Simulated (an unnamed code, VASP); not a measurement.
# TiO2 in two plane-wave programs, part 2 of 2

One calculation is typed for both programs; each brings its own data sets. How far apart do they land? The cell is taken from a series of runs on this material, whose earlier steps may have relaxed, scaled, displaced or heated it; both programs get it as it stands.

VASP 6.6.1 and the unnamed code.

So far: Set-up; VASP: zone-centre phonons, LDA.

## (2) VASP: zone-centre phonons, LDA (continued)

Level of this step: LDA, no spin polarisation; plane waves and PAW (Ti_sv, O) (VASP).

Numbers of over 12 decimals in the logs are rounded to 6 here.

Parts of OUTCAR (step 2):

```text
ion  position               nearest neighbor table
   1  0.333  0.667  0.348-   2 1.97   2 1.97   2 1.97   3 1.97   3 1.97   3 1.97
   2  0.667  0.333  0.387-   1 1.97   1 1.97   1 1.97
   3  0.667  0.333  0.310-   1 1.97   1 1.97   1 1.97

  LATTYP: Found a hexagonal cell.
 ALAT       =     2.8239953487
 C/A-ratio  =    10.1629062573

 Subroutine GETGRP returns: Found 12 space group operations
 (whereof  6 operations were pure point group operations)

The static configuration has the point symmetry C_3v.
 The point group associated with its full space group is D_3h.

 Found     12 irreducible k-points:

   k-points           NKPTS =     12   k-points in BZ     NKDIM =     12   number of bands    NBANDS=     18

   dimension x,y,z NGX =    24 NGY =   24 NGZ =  240
   dimension x,y,z NGXF=    48 NGYF=   48 NGZF=  480

   ENCUT  =  600.0 eV  44.10 Ry    6.64 a.u.   5.64  5.64 57.32*2*pi/ulx,y,z

   NELECT =      24.0000    total number of electrons

 k-points in reciprocal lattice and weights: Automatic mesh
   0.00000000  0.00000000  0.00000000       0.012
   0.11111111 -0.00000000  0.00000000       0.074
   0.22222222 -0.00000000  0.00000000       0.074
   0.33333333 -0.00000000  0.00000000       0.074
   0.44444444 -0.00000000  0.00000000       0.074
   0.11111111  0.11111111  0.00000000       0.074
   0.22222222  0.11111111  0.00000000       0.148
   0.33333333  0.11111111  0.00000000       0.148
   0.44444444  0.11111111  0.00000000       0.074
   0.22222222  0.22222222  0.00000000       0.074
   0.33333333  0.22222222  0.00000000       0.148
   0.33333333  0.33333333  0.00000000       0.025

 average (electrostatic) potential at core
       1 -87.3253       2 -81.7904       3 -81.7904

  Total        0.1972351      0.1972351      0.1185940     -0.0000000      0.0000000      0.0000000
  in kB        1.5942422      1.5942422      0.9585896     -0.0000000      0.0000000      0.0000000
  external PRESSURE =       1.3823580 kB  Pullay stress =       0.0000000 kB

  energy-cutoff  :      600.00
  volume of cell :      198.22
      direct lattice vectors                 reciprocal lattice vectors
     2.823995349  0.000000000  0.000000000     0.354108232  0.204444483  0.000000000
    -1.411997674  2.445651712  0.000000000     0.000000000  0.408888966  0.000000000
     0.000000000  0.000000000 28.700000000     0.000000000  0.000000000  0.034843206

 POSITION                                       TOTAL-FORCE (eV/Angst)
 -----------------------------------------------------------------------------------
     -0.00000      1.63043     10.00000         0.000000      0.000000      0.000000
      1.41200      0.81522     11.11023        -0.000000      0.000000      0.091499
      1.41200      0.81522      8.88977         0.000000      0.000000     -0.091499
 -----------------------------------------------------------------------------------
    total drift:                                0.000001     -0.000001     -0.000092

 MACROSCOPIC STATIC DIELECTRIC TENSOR (including local field effects in DFT)
 ------------------------------------------------------
           1.973471    -0.000000     0.000000
          -0.000000     1.973471     0.000000
           0.000000     0.000000     1.133089
 ------------------------------------------------------

 PIEZOELECTRIC TENSOR (including local field effects)  for field in x, y, z        (C/m^2)
          XX          YY          ZZ          XY          YZ          ZX
  --------------------------------------------------------------------------------
  x    -0.00000     0.00000     0.00000     0.12371     0.00000     0.00000
  y     0.12371    -0.12371     0.00000     0.00000     0.00000     0.00000
  z    -0.00000     0.00000     0.00000     0.00000     0.00000     0.00000

 BORN EFFECTIVE CHARGES (including local field effects) (in |e|, cummulative output)
 ---------------------------------------------------------------------------------
 ion    1
    1     4.91462    -0.00000     0.00000
    2    -0.00000     4.91462     0.00000
    3     0.00000     0.00000     0.71706
 ion    2
    1    -2.45731     0.00000     0.00000
    2     0.00000    -2.45731     0.00000
    3     0.00000    -0.00000    -0.35853
 ion    3
    1    -2.45731     0.00000     0.00000
    2     0.00000    -2.45731    -0.00000
    3    -0.00000     0.00000    -0.35853

 Eigenvectors and eigenvalues of the dynamical matrix
 ----------------------------------------------------

   1 f  =   22.460547 THz   141.123777 2PiTHz  749.203194 cm-1    92.889316 meV
             X         Y         Z           dx          dy          dz
     -0.000000  1.630434 10.000000    -0.000000    0.000000    0.000000
      1.411998  0.815217 11.110231     0.000000   -0.000000   -0.707107
      1.411998  0.815217  8.889769     0.000000   -0.000000    0.707107

   2 f  =   19.127266 THz   120.180155 2PiTHz  638.016910 cm-1    79.103980 meV
             X         Y         Z           dx          dy          dz
     -0.000000  1.630434 10.000000    -0.000000    0.000000    0.632860
      1.411998  0.815217 11.110231     0.000000   -0.000000   -0.547489
      1.411998  0.815217  8.889769     0.000000    0.000000   -0.547489

   3 f  =   13.541270 THz    85.082310 2PiTHz  451.688155 cm-1    56.002169 meV
             X         Y         Z           dx          dy          dz
     -0.000000  1.630434 10.000000     0.223888   -0.592440    0.000000
      1.411998  0.815217 11.110231    -0.193445    0.511883   -0.000000
      1.411998  0.815217  8.889769    -0.193445    0.511883   -0.000000

   4 f  =   13.541270 THz    85.082310 2PiTHz  451.688155 cm-1    56.002169 meV
             X         Y         Z           dx          dy          dz
     -0.000000  1.630434 10.000000     0.592440    0.223888   -0.000000
      1.411998  0.815217 11.110231    -0.511883   -0.193445   -0.000000
      1.411998  0.815217  8.889769    -0.511883   -0.193445   -0.000000

   5 f/i=    0.001749 THz     0.010988 2PiTHz    0.058331 cm-1     0.007232 meV
             X         Y         Z           dx          dy          dz
     -0.000000  1.630434 10.000000    -0.000000   -0.000000   -0.774267
      1.411998  0.815217 11.110231    -0.000000   -0.000000   -0.447499
      1.411998  0.815217  8.889769    -0.000000   -0.000000   -0.447499

   6 f/i=    0.007045 THz     0.044262 2PiTHz    0.234980 cm-1     0.029134 meV
             X         Y         Z           dx          dy          dz
     -0.000000  1.630434 10.000000     0.346017   -0.692215    0.000000
      1.411998  0.815217 11.110231     0.200236   -0.400576    0.000000
      1.411998  0.815217  8.889769     0.200236   -0.400576    0.000000

   7 f/i=    0.007045 THz     0.044262 2PiTHz    0.234980 cm-1     0.029134 meV
             X         Y         Z           dx          dy          dz
     -0.000000  1.630434 10.000000    -0.692215   -0.346017    0.000000
      1.411998  0.815217 11.110231    -0.400576   -0.200236    0.000000
      1.411998  0.815217  8.889769    -0.400576   -0.200236    0.000000

   8 f/i=    9.046378 THz    56.840070 2PiTHz  301.754691 cm-1    37.412797 meV
             X         Y         Z           dx          dy          dz
     -0.000000  1.630434 10.000000     0.000000   -0.000000    0.000000
      1.411998  0.815217 11.110231     0.661450    0.249967    0.000000
      1.411998  0.815217  8.889769    -0.661450   -0.249967    0.000000

   9 f/i=    9.046378 THz    56.840070 2PiTHz  301.754691 cm-1    37.412797 meV
             X         Y         Z           dx          dy          dz
     -0.000000  1.630434 10.000000    -0.000000    0.000000   -0.000000
      1.411998  0.815217 11.110231     0.249967   -0.661450   -0.000000
      1.411998  0.815217  8.889769    -0.249967    0.661450   -0.000000

 MACROSCOPIC STATIC DIELECTRIC TENSOR IONIC CONTRIBUTION
 ------------------------------------------------------
           1.531359    -0.000000    -0.000000
          -0.000000     1.531359    -0.000000
          -0.000000    -0.000000     0.016350
 ------------------------------------------------------

 ELASTIC MODULI CONTR FROM IONIC RELAXATION (kBar)
 Direction    XX          YY          ZZ          XY          YZ          ZX
 --------------------------------------------------------------------------------
 XX         -30.2232    -23.2700   -132.3615      0.0000     -0.0000      0.0000
 YY         -23.2700    -30.2232   -132.3615      0.0000      0.0000      0.0000
 ZZ        -132.3615   -132.3615   -655.0212      0.0000     -0.0000      0.0000
 XY           0.0000      0.0000      0.0000     -3.4766     -0.0000     -0.0000
 YZ          -0.0000      0.0000     -0.0000     -0.0000      0.0000      0.0000
 ZX           0.0000      0.0000      0.0000     -0.0000      0.0000      0.0000
 --------------------------------------------------------------------------------

 PIEZOELECTRIC TENSOR IONIC CONTR  for field in x, y, z        (C/m^2)
          XX          YY          ZZ          XY          YZ          ZX
  --------------------------------------------------------------------------------
  x     0.00000    -0.00000     0.00000    -0.06866    -0.00000    -0.00000
  y    -0.06866     0.06866    -0.00000    -0.00000    -0.00000     0.00000
  z    -0.00000     0.00000     0.00000     0.00000     0.00000    -0.00000
```

This run has no spin polarisation, so a moment on Ti, if there is one, isn't seen. The dielectric response converges more slowly with the mesh than energies do, so tensor and charges may still move on a finer one. With imaginary modes the cell is no minimum, so the ionic parts of its dielectric, piezoelectric and elastic tensors have no meaning.

## (3) the unnamed code: zone-centre phonons, LDA

The unnamed code runs on its default PAW (the set named soft_2) files.

The same cell, functional (in two slightly different forms) and mesh now go to the unnamed code, which takes its cutoff from its data sets.

Contents of input.yaml:

```yaml
crystal:
  lattice:
    - [2.8239953487, 0.0, 0.0]
    - [-1.4119976744, 2.4456517122, 0.0]
    - [0.0, 0.0, 28.7]
  atoms:
    - { symbol: Ti, position: [0.3333333333, 0.6666666667, 0.3484320557] }
    - { symbol: O, position: [0.6666666667, 0.3333333333, 0.3871160765] }
    - { symbol: O, position: [0.6666666667, 0.3333333333, 0.309748035] }
  periodic: [true, true, false]
kpoints:
  mp_grid: { grid: [9, 9, 1] }
hamiltonian:
  xc: lda
scf:
  occupations: { method: fixed }
output:
  eigenvalues: true
phonons:
  method: dfpt
  dielectric: true
```

The run is started by

```bash
dft run input.yaml --threads 2 --pin off --max-ram 5120MiB --backend cpu --events-out ev --progress --plain --runs-dir out
```

Log:

```text
Warning: phonons.dielectric: true without phonons.rigid_motions: the static dielectric tensor ε⁰ will be withheld (ε∞, Z* and the rows of modes are given); for a crystal or a slab, whose only rigid motions are the translations, set phonons.rigid_motions: translations
Warning: crystal.symmetry: narrowed to the stabiliser of the run's FFT grids — unitary ops 12 → 6. A phonons.method: dfpt run fills in the rows of the dynamical matrix that it does not solve by its symmetry operations, which is exact only for operations that map its FFT grids onto themselves: filled in by any other, the frequencies could depend on the order in which like atoms are typed, or, by more than the grids' own error, on where the crystal sits among the grids' points. Excluded: 6 operations. The run can therefore solve more perturbations, solve them on more k-points, or both, and cost more. [rest of the remark cut]
Engine: dft, aarch64-unknown-linux-gnu
Pseudopotentials: kind: paw
Pseudopotential: Ti, paw, valence charge 12, recommended cutoff 420 eV (normal), Ti.paw
Pseudopotential: O, paw, valence charge 6, recommended cutoff 420 eV (normal), O.paw
Functional definition: SPW92
  exchange = slater_x
  correlation = pw_c
Crystal: 3 atoms, lattice volume = 198.217 Å³
Basis set: ecut = 420 eV, 3899 PW (Γ), exchange–correlation on 40×40×384 points (8 copies of the dense FFT grid, shifted against one another)
Bands: 16, of which v1, the nominal top of the filled ones, is band 12 counted from 1 (11 counted from 0)
Symmetry: 12 space group operations
k-points: 25 of 81 (irreducible under 2 space group operations, time reversal used)
Non-local potential: Ti, projectors of the file, l = 0: 3, l = 1: 2, l = 2: 3, l = 3: 1
Non-local potential: O, projectors of the file, l = 0: 2, l = 1: 2, l = 2: 1
PAW form: soft (Blöchl's): semilocal exchange-correlation on the pseudo side does not see the compensation charge
PAW frozen core: Ti, regenerated for the run's functional, and the local potential with it (the file was generated under x = pbe(κ = 0.804, μ = 0.219515), c = pbe(β = 0.066725))
PAW frozen core: O, regenerated for the run's functional, and the local potential with it (the file was generated under x = pbe(κ = 0.804, μ = 0.219515), c = pbe(β = 0.066725))
PAW one-centre angular grid: Ti, 590 points (default); XC on 64 Gauss nodes
PAW one-centre angular grid: O, 110 points (default); XC on 64 Gauss nodes
Initial density: superposition of atomic densities (neutral atoms: chi_scale 0, normalization atom), corrected by the library's trained network
Initial wavefunctions: pseudopotential atomic-orbital guess
Functional: x = slater, c = lda
SCF iter   1: F=—  HF=-3563.291822 eV  |F-HF|=—  |Δ(HF+E_count)|=         —  Δρ=9.07e-3  dr2=1.06e-1  ethr=1.77e-3  ⟨swp⟩=7.1  Hψ=2634  notcnv=0  defer=44
preconditioner: auto → none  [insulator: Δε(μ)=1.140 eV  Ē_g=9.854 eV  n_scr=16 (ndim 8)  ℏωp=10.5 eV  f_vac=0.820  ε∞_Penn≈2.1]
SCF iter   2: F=—  HF=-3563.296195 eV  |F-HF|=—  |Δ(HF+E_count)|=   4.37e-3  Δρ=9.40e-3  dr2=1.98e-1  ethr=4.44e-4  ⟨swp⟩=3.4  Hψ=1110  notcnv=0  defer=42
SCF iter   3: F=—  HF=-3563.265752 eV  |F-HF|=—  |Δ(HF+E_count)|=   3.04e-2  Δρ=3.16e-3  dr2=1.27e-2  ethr=4.44e-4  ⟨swp⟩=2.8  Hψ=676  notcnv=0  defer=45
SCF iter   4: F=—  HF=-3563.263732 eV  |F-HF|=—  |Δ(HF+E_count)|=   2.02e-3  Δρ=9.24e-4  dr2=6.00e-4  ethr=5.28e-5  ⟨swp⟩=3.4  Hψ=794  notcnv=0  defer=48
SCF iter   5: F=—  HF=-3563.263742 eV  |F-HF|=—  |Δ(HF+E_count)|=   1.03e-5  Δρ=1.60e-4  dr2=1.57e-5  ethr=2.50e-6  ⟨swp⟩=2.9  Hψ=826  notcnv=0  defer=50
SCF iter   6: F=—  HF=-3563.263762 eV  |F-HF|=—  |Δ(HF+E_count)|=   1.93e-5  Δρ=3.43e-5  dr2=1.40e-6  ethr=6.55e-8  ⟨swp⟩=3.4  Hψ=934  notcnv=0  defer=48
SCF iter   7: F=—  HF=-3563.263840 eV  |F-HF|=—  |Δ(HF+E_count)|=   7.81e-5  Δρ=9.64e-6  dr2=7.54e-8  ethr=5.84e-9  ⟨swp⟩=3.7  Hψ=943  notcnv=0  defer=43
SCF iter   8: F=—  HF=-3563.263840 eV  |F-HF|=—  |Δ(HF+E_count)|=   6.63e-7  Δρ=1.78e-6  dr2=3.25e-9  ethr=3.14e-10  ⟨swp⟩=3.4  Hψ=805  notcnv=0  defer=43
SCF iter   9: F=-3563.263840 eV  HF=-3563.263840 eV  |F-HF|=4.27e-11  |Δ(HF+E_count)|=   2.06e-9  Δρ=2.23e-7  dr2=7.47e-11  ethr=1.00e-12  ⟨swp⟩=17.2  Hψ=4431  notcnv=0
SCF 1 converged in 9 iterations: F = -3563.263840 eV  dr2 = 7.47e-11
  greatest PAW one-centre occupation: 0.999 electrons in one spin orbital (limit 2), on the Ti atom at site 0 (counted from 0), in its partial waves of l = 0
NSCF: frozen V_eff on 2 k-points
DFPT response loops at Γ: preconditioner auto → none (the input reference at scf.mixing.eps_inf says where Resta's filter doesn't serve); β = 0.50; Broyden in place of MSR1
── the response to a field inside a basis, on 10×10×1 k-points: an SCF that follows is theirs, and a resumed run solves both again ──
Bands: 13, of which v1, the nominal top of the filled ones, is band 12 counted from 1 (11 counted from 0)
k-points: 30 of 100 (irreducible under 2 space group operations, time reversal used)
Initial density: handed on by an earlier stage of this run
Initial wavefunctions: pseudopotential atomic-orbital guess (no wavefunctions were taken with the density)
Eigensolver: Dense (30 Hₖ)
SCF iter   1: F=—  HF=-3563.267120 eV  |F-HF|=—  |Δ(HF+E_count)|=         —  Δρ=2.44e-4  dr2=2.43e-5  ethr=1.00e-1
preconditioner: auto → none  [insulator: Δε(μ)=1.167 eV  Ē_g=7.746 eV  n_scr=16 (ndim 8)  ℏωp=10.5 eV  f_vac=0.816  ε∞_Penn≈2.9]
SCF iter   2: F=—  HF=-3563.267116 eV  |F-HF|=—  |Δ(HF+E_count)|=   4.29e-6  Δρ=1.37e-4  dr2=3.22e-5  ethr=1.01e-7
SCF iter   3: F=—  HF=-3563.267118 eV  |F-HF|=—  |Δ(HF+E_count)|=   1.81e-6  Δρ=1.46e-4  dr2=4.07e-5  ethr=1.01e-7
SCF iter   4: F=—  HF=-3563.267111 eV  |F-HF|=—  |Δ(HF+E_count)|=   6.52e-6  Δρ=1.98e-5  dr2=3.02e-7  ethr=1.01e-7
SCF iter   5: F=-3563.267111 eV  HF=-3563.267111 eV  |F-HF|=6.45e-10  |Δ(HF+E_count)|=   2.04e-8  Δρ=2.99e-6  dr2=4.68e-9  ethr=1.26e-9
SCF 1 converged in 5 iterations: F = -3563.267111 eV  dr2 = 4.68e-9
DFPT response loops at Γ: mixed as the last ones told, above
SCF converged after 9 iterations
Free energy (F): -3563.263840 eV
Harris-Foulkes:  -3563.263840 eV  (|F-HF|=4.27e-11)
Internal energy: -3563.263840 eV  (E = F + TS)
E sigma→0 (E₀):  -3563.263840 eV
Fermi energy:    -8.903935 eV
--- Per-component energies (eV) ---
  E_band       = -617.647905
  E_kinetic    = 622.412015
  E_local      = -47721.309154  (includes V_loc(G=0)·N_el)
  E_nonlocal   = 107.642516
  E_hartree    = 23462.430564
  E_xc         = -242.591734
  E_vxc        = -309.321139  (∫ρ·V_xc dr)
  E_paw        = -1291.015119  (= ΣΔE_a)
  E_vpaw       = -241.937963  (= ΣTr[D̂ρ^β])
  E_aug_tail   = 0.005121  (compensation charges beyond the density's cutoff)
  E_ewald      = 21498.642157
  E_core_change = 0.519793  (= ΣΔE_core)
  E_smearing   = -0.000000  (= −TS)
  E_closure    = 0.000000  (closes the sum)
  Σ components = -3563.263840   (vs F -3563.263840, Δ=0.00e0)
--- Band table (eV; the first three rows and the last of 25) ---
  k-point 0: bands = [... 8 lower, -11.9366, -10.5108, -10.5108, -9.1978, -5.6259, -4.3864, -4.3864, -4.3740]
  k-point 1: bands = [... 8 lower, -11.7689, -10.8387, -10.7085, -9.0311, -6.0323, -4.4673, -4.4327, -4.2394]
  k-point 2: bands = [... 8 lower, -11.4441, -11.3362, -11.1514, -8.9366, -6.8481, -4.5581, -4.3594, -4.1092]
  k-point 24: bands = [... 8 lower, -12.0103, -11.0841, -11.0392, -9.0063, -7.7030, -4.8128, -4.1169, -3.9489]
--- Phonons (Γ-DFPT): 6 representative perturbations + reference, on 25 of 81 k-points (Σ response iterations 29) ---
  ASR residual: 2.487e-4 → 0.000e0 eV/Å²; symmetrization residual: 1.237e-5 eV/Å²
  The last average, over the group as it would stand without the narrowing to the FFT grids, took up to 1.091e-6 eV/Å² of the zone centre's force constants
  ASR residual per site (eV/Å²): 2.49e-4 2.10e-4 2.10e-4
  Γ frequencies (cm⁻¹): -307.34 -307.34 0.00 0.00 0.00 442.84 442.84 638.52 748.16
  ε∞ (high-frequency dielectric tensor):
        1.967687    -0.000000    -0.000000
       -0.000000     1.967687    -0.000000
       -0.000000    -0.000000     1.117433
  α∞ (the layer's polarisability for a field applied outside it; Å, Gaussian; ε∞ is over the cell's 28.700 Å):
        2.210075    -0.000000    -0.000000
       -0.000000     2.210075    -0.000000
       -0.000000    -0.000000     0.268203
  ε⁰ (static dielectric tensor): not given — the deck does not say what the cell's rigid motions are, and on a molecule in a box or a wire the rigid rotations would enter the sum over the modes at Γ. For a crystal or a slab, whose only rigid motions are the translations, set phonons.rigid_motions: translations.
  Born effective charges Z* (e; rows j = field, columns β = displacement):
    site 0:
         4.91937   -0.00000   -0.00000
        -0.00000    4.91937   -0.00000
        -0.00000   -0.00000    0.63752
    site 1:
        -2.45968    0.00000    0.00000
         0.00000   -2.45968   -0.00000
         0.00000    0.00000   -0.31876
    site 2:
        -2.45968    0.00000    0.00000
         0.00000   -2.45968    0.00000
         0.00000    0.00000   -0.31876
  Z* charge neutrality: 1.926e-3 e pre-enforcement
  solved inside a basis spanned on kpoints, on 10×10×1 k-points, its susceptibility summed on 14×14×1: ε∞ is read to err by 4.2e-3, Z* by 1.7e-2 e (field_mesh: kpoints solves on kpoints); Z* is corrected for what the basis lacks
  optical modes at Γ without the LO–TO term, one row a degenerate level:
      ω (cm⁻¹)  modes    IR ((D/Å)²/amu)
       -307.34      2             0.0000
        442.84      2            58.2249
        638.52      1             0.4889
        748.16      1             0.0000
```

The job ended after 98 s (2 threads of Arm Neoverse N1, shared host; peak memory 0.75 GiB).

## (4) Differences

Known differences besides the potentials themselves: fixed occupations in the unnamed code, narrow Gaussian smearing in VASP; the unnamed code cuts the interaction across the vacuum, VASP repeats the sheet without a dipole correction; VASP's response is taken on the typed mesh, the unnamed code refines its own for the field response alone; the cutoff is 420 eV in the unnamed code and 600 eV in VASP; VASP's log shows a relativistic correction to its local exchange, the unnamed code's none; VASP's log repeats an internal error in its field response. Total energies have different zeros and are not compared.

Both answers:

| quantity | unnamed code | VASP | difference |
| --- | --- | --- | --- |
| optical mode 1 to 2 (imaginary, printed as negative) (cm⁻¹) | -307.3 | -301.8 | -5.6 |
| optical mode 3 to 4 (cm⁻¹) | 442.8 | 451.7 | -1.96 % |
| optical mode 5 (cm⁻¹) | 638.5 | 638.0 | +0.08 % |
| optical mode 6 (cm⁻¹) | 748.2 | 749.2 | -0.14 % |

Not compared: the dielectric constant (it scales with the vacuum, whose height the programs need not share). Modes are paired by rising frequency, not by their patterns, so a pair may set unlike modes beside each other; they are those without the splitting of longitudinal modes. Where the cell holds vacuum, a pressure given here is an average over it and none of the material.

## (5) What came out

```
r.m.s. difference of the optical zone-centre modes, each program's sorted by frequency (zone-centre phonons, LDA) : 6.1 cm⁻¹
difference in optical mode 3 to 4 (zone-centre phonons, LDA)                                                      : -2.0 %
```

What this shows: The r.m.s. difference of the optical zone-centre modes, each program's sorted by frequency is 6.1 cm⁻¹ (zone-centre phonons, LDA). Among the rows given in per cent, the largest difference of the zone-centre phonons, LDA pair is in optical mode 3 to 4, -2.0 %. Such differences can come from data sets, numerical settings and the points named under the comparisons, not from the functional's error against experiment.

[Lines on the potential files, build, host, timing and source positions are cut from VASP's logs without a mark.]

[Logs are printed without paths, hosts, clocks, repeated set-up lines and the standing remarks that a program may print on its own settings, such as how far it seeks lower states.]

[Hosts, paths, dates, database ids (printed as entryN), source tags and the programs' standing remarks are cut or masked in the printed files.]

[VASP runs that did not converge can be left out without a line of their own.]
